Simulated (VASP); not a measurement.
These are TPSS meta-GGA, VASP's PBE PAW potentials (set 64) (plane waves; VASP) values and carry that method's errors.

VASP ran on this input.

**KPOINTS**
```
kpoints
0
Gamma
5 5 5
```

**INCAR**
```
SYSTEM = Na2S
PREC = Accurate
ENCUT = 520
EDIFF = 1E-6
NELM = 100
ALGO = Normal
LREAL = .FALSE.
LASPH = .TRUE.
ISMEAR = 0
SIGMA = 0.05
METAGGA = TPSS
LMIXTAU = .TRUE.
LWAVE = .FALSE.
LCHARG = .FALSE.
IBRION = 2
ISIF = 3
NSW = 60
EDIFFG = -0.02
```

POSCAR:
```
Na2S
1
    0.0000000000     3.2912937444     3.2912937444
    3.2912937444     0.0000000000     3.2912937444
    3.2912937444     3.2912937444     0.0000000000
Na S
2 1
Direct
  0.2500000000   0.2500000000   0.2500000000
  0.7500000000   0.7500000000   0.7500000000
  0.0000000000   0.0000000000   0.0000000000
```

POTCAR, in this order: Na_pv S (PBE.64 set). Program: vasp_std.

What VASP printed:

OSZICAR:
```
       N       E                     dE             d eps       ncg     rms          rms(c)
DAV:   1     0.142350714783E+03    0.14235E+03   -0.10783E+04   280   0.153E+03
DAV:   2    -0.560341992623E+01   -0.14795E+03   -0.14533E+03   304   0.387E+02
DAV:   3    -0.180606295688E+02   -0.12457E+02   -0.12404E+02   340   0.113E+02
DAV:   4    -0.182915495136E+02   -0.23092E+00   -0.23080E+00   340   0.162E+01
DAV:   5    -0.182955001353E+02   -0.39506E-02   -0.39506E-02   398   0.223E+00    0.421E+00
DAV:   6    -0.220197921901E+02   -0.37243E+01   -0.50739E+00   280   0.329E+01    0.177E+00
DAV:   7    -0.211717142159E+02    0.84808E+00   -0.13214E+00   328   0.204E+01    0.161E+00
DAV:   8    -0.221187195783E+02   -0.94701E+00   -0.35207E-01   316   0.102E+01    0.120E+00
DAV:   9    -0.221253956469E+02   -0.66761E-02   -0.12170E-02   292   0.170E+00    0.843E-01
DAV:  10    -0.221551579608E+02   -0.29762E-01   -0.44054E-02   286   0.244E+00    0.452E-01
DAV:  11    -0.221577975853E+02   -0.26396E-02   -0.23888E-03   298   0.526E-01    0.443E-01
DAV:  12    -0.221006157500E+02    0.57182E-01   -0.27350E-02   280   0.215E+00    0.751E-01
DAV:  13    -0.221574969764E+02   -0.56881E-01   -0.25090E-02   280   0.188E+00    0.171E-01
DAV:  14    -0.221590039640E+02   -0.15070E-02   -0.72544E-03   280   0.753E-01    0.279E-01
DAV:  15    -0.221586704046E+02    0.33356E-03   -0.27382E-04   292   0.168E-01    0.281E-01
DAV:  16    -0.221604101450E+02   -0.17397E-02   -0.90699E-04   280   0.188E-01    0.142E-01
DAV:  17    -0.221607957386E+02   -0.38559E-03   -0.68439E-04   280   0.236E-01    0.572E-02
DAV:  18    -0.221608015843E+02   -0.58457E-05   -0.12459E-05   292   0.455E-02    0.314E-02
DAV:  19    -0.221608010804E+02    0.50383E-06   -0.33423E-05   280   0.529E-02    0.116E-02
DAV:  20    -0.221608029872E+02   -0.19067E-05   -0.68654E-06   292   0.257E-02    0.221E-03
DAV:  21    -0.221608048796E+02   -0.18924E-05   -0.11501E-06   272   0.142E-02    0.202E-03
DAV:  22    -0.221608050505E+02   -0.17091E-06   -0.14901E-07   212   0.542E-03
   1 F= -.22160805E+02 E0= -.22160805E+02  d E =-.221608E+02
```

### OUTCAR
```
------------------------ aborting loop because EDIFF is reached ----------------------------------------
  FORCE on cell =-STRESS in cart. coord.  units (eV):
  Direction    XX          YY          ZZ          XY          YZ          ZX
  --------------------------------------------------------------------------------------
  Total       -0.0060682     -0.0060682     -0.0060682     -0.0000000     -0.0000000      0.0000000
  in kB       -0.1363465     -0.1363465     -0.1363465     -0.0000000     -0.0000000      0.0000000
  external PRESSURE =      -0.1363465 kB  Pullay stress =       0.0000000 kB
  volume of cell :       71.31
      direct lattice vectors                 reciprocal lattice vectors
     0.000000000  3.291293744  3.291293744    -0.151915945  0.151915945  0.151915945
     3.291293744  0.000000000  3.291293744     0.151915945 -0.151915945  0.151915945
     3.291293744  3.291293744  0.000000000     0.151915945  0.151915945 -0.151915945
 POSITION                                       TOTAL-FORCE (eV/Angst)
 -----------------------------------------------------------------------------------
      1.64565      1.64565      1.64565        -0.000000     -0.000000     -0.000000
      4.93694      4.93694      4.93694         0.000000      0.000000      0.000000
      0.00000      0.00000      0.00000         0.000000      0.000000      0.000000
 -----------------------------------------------------------------------------------
    total drift:                                0.000000      0.000000      0.000000
  FREE ENERGIE OF THE ION-ELECTRON SYSTEM (eV)
  ---------------------------------------------------
  free  energy   TOTEN  =       -22.1608050505 eV

  energy  without entropy=      -22.1608050505  energy(sigma->0) =      -22.16080505

 reached required accuracy - stopping structural energy minimisation
```
(Selected blocks of OUTCAR.)

The compound is Na2S in the antifluorite structure. It was relaxed first. The start is the result of an earlier pass.
